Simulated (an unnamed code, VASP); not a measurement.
# HfO2 in two plane-wave programs, part 2 of 2

One calculation is typed for both programs; each brings its own data sets. How far apart do they land? The cell is taken from a series of runs on this material, whose earlier steps may have relaxed, scaled, displaced or heated it; both programs get it as it stands.

VASP 6.6.1 and the unnamed code.

So far: Starting point; VASP: zone-centre phonons, PBE.

## (3) the unnamed code: zone-centre phonons, PBE

Level of this step: the unnamed code beside VASP: Kohn-Sham DFT, plane waves, PBE (unnamed code).

The unnamed code runs on its PAW soft_1 files.

The same cell, functional and mesh now go to the unnamed code, which takes its cutoff from its data sets.

Input file input.yaml:

```yaml
crystal:
  lattice:
    - [3.1181450886, 0.0, 0.0]
    - [-1.5590725443, 2.7814046452, 0.0]
    - [0.0, 0.0, 28.7]
  atoms:
    - { symbol: Hf, position: [0.3333307265, 0.666661453, 0.3484320557] }
    - { symbol: O, position: [0.6666679701, 0.3333359402, 0.3888127526] }
    - { symbol: O, position: [0.6666679701, 0.3333359402, 0.3080513588] }
  periodic: [true, true, false]
kpoints:
  mp_grid: { grid: [12, 12, 1] }
hamiltonian:
  xc: pbe
  pseudopotentials: { kind: paw, paw: { folder: soft_1 } }
scf:
  occupations: { method: fixed }
output:
  eigenvalues: true
phonons:
  method: dfpt
```

Command:

```console
> dft run input.yaml --threads 4 --pin off --max-ram 16384MiB --backend cpu --events-out ev --progress --plain --runs-dir out
```

Numbers of over 12 decimals in the logs are rounded to 6 here.

Log:

```text
Warning: crystal.symmetry: narrowed to the stabiliser of the run's FFT grids — unitary ops 4 → 2. A phonons.method: dfpt run fills in the rows of the dynamical matrix that it does not solve by its symmetry operations, which is exact only for operations that map its FFT grids onto themselves: filled in by any other, the frequencies could depend on the order in which like atoms are typed, or, by more than the grids' own error, on where the crystal sits among the grids' points. Excluded: 2 operations. The run can therefore solve more perturbations, solve them on more k-points, or both, and cost more. [rest of the remark cut]
Engine: dft, aarch64-unknown-linux-gnu
Pseudopotentials: kind: paw
Pseudopotential: Hf, paw, valence charge 26, recommended cutoff 420 eV (normal), soft_1/Hf.paw
Pseudopotential: O, paw, valence charge 6, recommended cutoff 420 eV (normal), soft_1/O.paw
Functional definition: PBE
  parameter kappa = 0.804
  parameter beta = 0.066725
  exchange = pbe_x(kappa = kappa, mu = beta*pi^2/3)
  correlation = pbe_c(beta = beta)
Crystal: 3 atoms, lattice volume = 248.910 Å³
Basis set: ecut = 420 eV, 4863 PW (Γ), exchange–correlation on 48×48×384 points (8 copies of the dense FFT grid, shifted against one another)
Bands: 23, of which v1, the nominal top of the filled ones, is band 19 counted from 1 (18 counted from 0)
Symmetry: 4 space group operations
k-points: 43 of 144 (irreducible under 2 space group operations, time reversal used)
Non-local potential: Hf, projectors of the file, l = 0: 3, l = 1: 2, l = 2: 2, l = 3: 3
Non-local potential: O, projectors of the file, l = 0: 2, l = 1: 2, l = 2: 1
PAW form: soft (Blöchl's): semilocal exchange-correlation on the pseudo side does not see the compensation charge
PAW one-centre angular grid: Hf, 590 points (default); XC on 64 Gauss nodes
PAW one-centre angular grid: O, 110 points (default); XC on 64 Gauss nodes
Initial density: superposition of atomic densities (neutral atoms: chi_scale 0, normalization atom)
Initial wavefunctions: pseudopotential atomic-orbital guess
Functional: x = pbe(κ = 0.804, μ = 0.219515), c = pbe(β = 0.066725)
SCF iter   1: F=—  HF=-16864.329241 eV  |F-HF|=—  |Δ(HF+E_count)|=         —  Δρ=7.48e-2  dr2=1.63e1  ethr=3.10e-3  ⟨swp⟩=6.9  Hψ=5187  notcnv=0  defer=75
preconditioner: auto → Resta (q_TF=auto, 1.995 Å⁻¹)  ε∞=1.6  [insulator: Δε(μ)=5.403 eV  Ē_g=17.606 eV  n_scr=18 (ndim 8)  ℏωp=14.1 eV  f_vac=0.806  ε∞_Penn≈1.6  vacuum switching on, ρ_ref=2.2e-2 e/Å³]
SCF iter   2: F=—  HF=-16861.584009 eV  |F-HF|=—  |Δ(HF+E_count)|=    2.75e0  Δρ=5.95e-2  dr2=6.78e0  ethr=3.10e-3  ⟨swp⟩=5.3  Hψ=3720  notcnv=0  defer=65
SCF iter   3: F=—  HF=-16860.232959 eV  |F-HF|=—  |Δ(HF+E_count)|=    1.35e0  Δρ=1.23e-2  dr2=3.45e-1  ethr=3.10e-3  ⟨swp⟩=4.2  Hψ=2889  notcnv=0  defer=76
SCF iter   4: F=—  HF=-16860.206557 eV  |F-HF|=—  |Δ(HF+E_count)|=   2.64e-2  Δρ=5.47e-3  dr2=1.08e-1  ethr=9.07e-4  ⟨swp⟩=4.0  Hψ=2726  notcnv=0  defer=85
SCF iter   5: F=—  HF=-16860.175284 eV  |F-HF|=—  |Δ(HF+E_count)|=   3.13e-2  Δρ=2.29e-3  dr2=2.28e-2  ethr=2.85e-4  ⟨swp⟩=3.2  Hψ=2228  notcnv=0  defer=86
SCF iter   6: F=—  HF=-16860.169968 eV  |F-HF|=—  |Δ(HF+E_count)|=   5.32e-3  Δρ=4.79e-4  dr2=8.13e-4  ethr=6.01e-5  ⟨swp⟩=3.3  Hψ=1973  notcnv=0  defer=86
SCF iter   7: F=—  HF=-16860.169859 eV  |F-HF|=—  |Δ(HF+E_count)|=   1.09e-4  Δρ=1.25e-4  dr2=2.28e-5  ethr=2.14e-6  ⟨swp⟩=3.3  Hψ=2387  notcnv=0  defer=86
SCF iter   8: F=—  HF=-16860.169872 eV  |F-HF|=—  |Δ(HF+E_count)|=   1.28e-5  Δρ=4.23e-5  dr2=8.35e-6  ethr=5.99e-8  ⟨swp⟩=3.5  Hψ=2368  notcnv=0  defer=86
SCF iter   9: F=—  HF=-16860.169870 eV  |F-HF|=—  |Δ(HF+E_count)|=   1.59e-6  Δρ=1.34e-5  dr2=7.68e-7  ethr=2.20e-8  ⟨swp⟩=3.3  Hψ=1869  notcnv=0  defer=85
SCF iter  10: F=—  HF=-16860.169867 eV  |F-HF|=—  |Δ(HF+E_count)|=   2.68e-6  Δρ=1.45e-6  dr2=2.29e-9  ethr=2.02e-9  ⟨swp⟩=3.3  Hψ=2129  notcnv=0  defer=83
SCF iter  11: F=—  HF=-16860.169867 eV  |F-HF|=—  |Δ(HF+E_count)|=   2.08e-9  Δρ=6.97e-7  dr2=6.01e-10  ethr=6.02e-12  ⟨swp⟩=4.2  Hψ=2937  notcnv=0  defer=82
SCF iter  12: F=-16860.169867 eV  HF=-16860.169867 eV  |F-HF|=7.28e-11  |Δ(HF+E_count)|=  6.18e-11  Δρ=1.55e-7  dr2=3.30e-11  ethr=1.00e-12  ⟨swp⟩=17.3  Hψ=11010  notcnv=0
SCF 1 converged in 12 iterations: F = -16860.169867 eV  dr2 = 3.30e-11
  greatest PAW one-centre occupation: 0.999 electrons in one spin orbital (limit 2), on the Hf atom at site 0 (counted from 0), in its partial waves of l = 0
DFPT response loops at Γ: preconditioner auto → none (the input reference at scf.mixing.eps_inf says where Resta's filter doesn't serve); β = 0.50; Broyden in place of MSR1
SCF converged after 12 iterations
Free energy (F): -16860.169867 eV
Harris-Foulkes:  -16860.169867 eV  (|F-HF|=7.28e-11)
Internal energy: -16860.169867 eV  (E = F + TS)
E sigma→0 (E₀):  -16860.169867 eV
Fermi energy:    -7.993010 eV
--- Per-component energies (eV) ---
  E_band       = -859.504922
  E_kinetic    = 739.202312
  E_local      = -101430.808593  (includes V_loc(G=0)·N_el)
  E_nonlocal   = 166.811937
  E_hartree    = 50123.913507
  E_xc         = -408.449901
  E_vxc        = -435.771793  (∫ρ·V_xc dr)
  E_paw        = -8023.246199  (= ΣΔE_a)
  E_vpaw       = -146.767885  (= ΣTr[D̂ρ^β])
  E_aug_tail   = 0.001625  (compensation charges beyond the density's cutoff)
  E_ewald      = 41972.405445
  E_smearing   = -0.000000  (= −TS)
  E_closure    = 0.000000  (closes the sum)
  Σ components = -16860.169867   (vs F -16860.169867, Δ=0.00e0)
--- Band table (eV; the first three rows and the last of 43) ---
  k-point 0: bands = [... 15 lower, -11.0658, -9.8299, -9.7866, -8.1863, -4.6161, -2.9913, -2.2526, -1.8952]
  k-point 1: bands = [... 15 lower, -10.9745, -9.9194, -9.8640, -8.1386, -4.4460, -3.2192, -1.9367, -1.9144]
  k-point 2: bands = [... 15 lower, -10.7241, -10.1349, -10.0649, -8.0622, -4.7190, -2.6669, -2.1792, -1.7802]
  k-point 42: bands = [... 15 lower, -11.0600, -10.1178, -9.8756, -8.0822, -6.0746, -2.5096, -1.4444, -0.3821]
--- Phonons (Γ-DFPT): 9 representative perturbations + reference, on 43 of 144 k-points (Σ response iterations 42) ---
  ASR residual: 1.498e-4 → 0.000e0 eV/Å²; symmetrization residual: 4.107e-6 eV/Å²
  The last average, over the group as it would stand without the narrowing to the FFT grids, took up to 2.314e-6 eV/Å² of the zone centre's force constants
  ASR residual per site (eV/Å²): 5.60e-5 1.22e-4 1.50e-4
  Γ frequencies (cm⁻¹): -227.57 -219.40 0.00 0.00 0.00 336.90 344.64 519.93 680.05
  non-analytic LO–TO correction: not included (Born effective charges unavailable; polar crystals: no LO–TO splitting at Γ)
```

Wall time 69 s (4 threads of Arm Neoverse V2, shared host); peak memory 1.1 GiB.

Reading the cycles: dr2 is the Hartree energy of the density residual (eV), the measure of convergence; HF is the Harris–Foulkes estimate of the energy, which meets the free energy F at convergence.

## (4) Side by side

Known differences besides the potentials themselves: fixed occupations in the unnamed code, narrow Gaussian smearing in VASP; the unnamed code cuts the interaction across the vacuum, VASP repeats the sheet without a dipole correction; the data sets hold 38 valence electrons in the unnamed code (on its PAW soft_1 files) and 22 in VASP; the cutoff is 420 eV in the unnamed code and 600 eV in VASP. Total energies have different zeros and are not compared.

Compared:

| quantity | unnamed code | VASP | difference |
| --- | --- | --- | --- |
| optical mode 1 (imaginary, printed as negative) (cm⁻¹) | -227.6 | -234.0 | +6.4 |
| optical mode 2 (imaginary, printed as negative) (cm⁻¹) | -219.4 | -225.1 | +5.7 |
| optical mode 3 (cm⁻¹) | 336.9 | 330.9 | +1.81 % |
| optical mode 4 (cm⁻¹) | 344.6 | 339.1 | +1.64 % |
| optical mode 5 (cm⁻¹) | 519.9 | 511.8 | +1.59 % |
| optical mode 6 (cm⁻¹) | 680.0 | 678.2 | +0.27 % |

Modes are paired by rising frequency, not by their patterns, so a pair may set unlike modes beside each other; they are those without the splitting of longitudinal modes. Where the cell holds vacuum, a pressure given here is an average over it and none of the material.

## (5) Summary of results

```yaml
r_m_s_difference_of_the_optical_zone_centre_modes_each_program_s_sorted_by_frequency_zone_centre_phonons_pbe: 5.9 cm⁻¹
difference_in_optical_mode_3_zone_centre_phonons_pbe: +1.8 %
```

What this shows: The r.m.s. difference of the optical zone-centre modes, each program's sorted by frequency is 5.9 cm⁻¹ (zone-centre phonons, PBE). The data sets hold unlike numbers of valence electrons (38 in the unnamed code and 22 in VASP), so part of the differences may come from the potentials. Among the rows given in per cent, the largest difference of the zone-centre phonons, PBE pair is in optical mode 3, +1.8 %. Such differences can come from data sets, numerical settings and the points named under the comparisons, not from the functional's error against experiment.

[Lines on the potential files, build, host, timing and source positions are cut from VASP's logs without a mark.]

[Logs are printed without paths, hosts, clocks, repeated set-up lines and the standing remarks that a program may print on its own settings, such as how far it seeks lower states.]

[Hosts, paths, dates, database ids (printed as entryN), source tags and the programs' standing remarks are cut or masked in the printed files.]

[VASP runs that did not converge can be left out without a line of their own.]
